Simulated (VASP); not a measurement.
Runs of VASP 6.6.1 on Fe3Cl. Symmetry: Fm-3m, No. 225, cubic system. The conventional cell has a = 6.854 Å, b = 6.854 Å, c = 6.854 Å, α = 90.00°, β = 90.00°, γ = 90.00°. Fe (site symmetry -43m) is surrounded by 4 Cl at 2.97 Å and 4 Fe at 2.97 Å. Around Fe (site symmetry m-3m) lie 8 Fe at 2.97 Å. Around Cl (site symmetry m-3m) lie 8 Fe at 2.97 Å. The cell was built by a generator and needn't be a form met in nature.

```csv
task,level,potentials or basis,spin,U,cell,cutoff (eV),smearing,LDAUTYPE,hund's J,gap on the mesh (eV),pressure (GPa),moment (μB),relaxed volume (Å³/atom)
relaxation of cell and atoms,PBE,"VASP PAW PBE potentials, release 64 (Fe, Cl)","collinear, ferromagnetic start",-,relaxed,600,gaussian 0.05 eV,-,-,none,-0.1,8.13,(a)
relaxation of cell and atoms,RPBE,"VASP PAW PBE potentials, release 64 (Fe, Cl)","collinear, ferromagnetic start",-,relaxed,600,gaussian 0.05 eV,-,-,none,0.1,8.16,(c)
band structure,SCAN+D3+U,"VASP PAW PBE potentials, release 64 (Fe, Cl)","collinear, antiferromagnetic start",Fe d U = 5 eV,as given,520,gaussian 0.1 eV,-,-,-,(b),3.23,-
single point,PBE,"VASP PAW PBE potentials, release 64 (Fe, Cl)","collinear, ferromagnetic start",-,as given,520,fermi-dirac 0.05 eV,-,-,none,-15.9,8.88,-
single point,r2SCAN+D3(BJ)+U,"VASP PAW PBE potentials, release 54 (Fe, Cl)","collinear, antiferromagnetic start","Fe d U = 4.5 eV, J = 0.9 eV",as given,520,fermi-dirac 0.1 eV,1,0.9,none,-10.6,3.45,-
```

Alike in all rows: k mesh 7 × 7 × 7.

Estimate the missing entries.

(a) 13.35; (b) -7.7; (c) 13.91.

Caveats: semilocal functionals often make such compounds metallic where correlation or magnetic order opens a gap, which also shifts bond lengths (some runs); the PAW data sets were made with another functional, which shifts forces and pressure a little (some runs); the volume moved by over 15 % at a fixed basis, so the end points are rough (some runs); pairwise dispersion overbinds metals, which lowers pressure and volume (some runs); so large a pressure means that the cell lies far from this level's equilibrium, or that cutoff or potentials fall short (some runs).

A gap of «none» marks a metal or a gap under the smearing width.

Wall time of the runs with 4 atoms in the input: PBE single point, 54 s; r2SCAN+D3(BJ)+U single point, 2.9 min; RPBE cell relaxation, 3.5 min; PBE cell relaxation, 4.3 min; SCAN+D3+U band structure, 10 min. They ran on one MPI rank of Intel Xeon 6975P-C (Granite Rapids). Launch command of the longest: `mpirun -np 1 vasp_std > vasp.out`. Each time covers all that its run computed. The hosts were shared with other jobs.
